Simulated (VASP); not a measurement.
OSZICAR of a VASP run on MnSb (NiAs type):

File OSZICAR:
```
       N       E                     dE             d eps       ncg     rms          rms(c)
DAV:   1     0.320508576164E+03    0.32051E+03   -0.19142E+04  5328   0.146E+03
DAV:   2    -0.111382095236E+02   -0.33165E+03   -0.32128E+03  5001   0.402E+02
DAV:   3    -0.276911988920E+02   -0.16553E+02   -0.16022E+02  5792   0.987E+01
DAV:   4    -0.280552575200E+02   -0.36406E+00   -0.36290E+00  5294   0.142E+01
DAV:   5    -0.280628236139E+02   -0.75661E-02   -0.75650E-02  5679   0.238E+00    0.154E+01
DAV:   6    -0.291585911230E+02   -0.10958E+01   -0.31879E+01  5176   0.563E+01    0.181E+01
DAV:   7    -0.262731667858E+02    0.28854E+01   -0.12569E+01  5014   0.390E+01    0.581E+00
DAV:   8    -0.263174744156E+02   -0.44308E-01   -0.66471E-01  4988   0.450E+00    0.255E+00
DAV:   9    -0.263013403399E+02    0.16134E-01   -0.16707E-01  5110   0.357E+00    0.109E+00
DAV:  10    -0.263063101309E+02   -0.49698E-02   -0.13186E-02  5188   0.918E-01    0.724E-01
DAV:  11    -0.263071071440E+02   -0.79701E-03   -0.24335E-03  5353   0.370E-01    0.361E-01
DAV:  12    -0.263070659592E+02    0.41185E-04   -0.97754E-04  5339   0.235E-01    0.157E-01
DAV:  13    -0.263070930098E+02   -0.27051E-04   -0.12294E-04  5566   0.909E-02    0.679E-02
DAV:  14    -0.263070998772E+02   -0.68674E-05   -0.37308E-05  5222   0.459E-02    0.267E-02
DAV:  15    -0.263070979482E+02    0.19290E-05   -0.50513E-06  5267   0.195E-02    0.126E-02
DAV:  16    -0.263070966883E+02    0.12599E-05   -0.65081E-07  4886   0.661E-03    0.345E-03
DAV:  17    -0.263070970987E+02   -0.41036E-06   -0.11001E-07  2517   0.282E-03    0.164E-03
DAV:  18    -0.263070970075E+02    0.91184E-07   -0.41133E-08  2426   0.168E-03
   1 F= -.26307097E+02 E0= -.26306671E+02  d E =-.263071E+02  mag=     6.0369
```

Task: Which electronic solver shows in the log?

Result: It is blocked Davidson (ALGO = Normal, or the opening steps of other solvers). The INCAR had ALGO = Normal.

Task: How was spin treated?

Result: Collinear spin (ISPIN = 2): the summary line carries one mag value, 6.04 μB in the cell.

Task: Can the final energy be trusted as converged?

Result: Self-consistency was reached. It stopped with EDIFF = 1E-7, NELM = 100, NSW = 30 and EDIFFG = -0.01 after 1 ionic step (PBE GGA, plane waves, VASP's PBE PAW potentials (set 64)).

The compound is MnSb in the NiAs type structure. This cell is one point of a volume scan, at 0.94 of the reference volume.
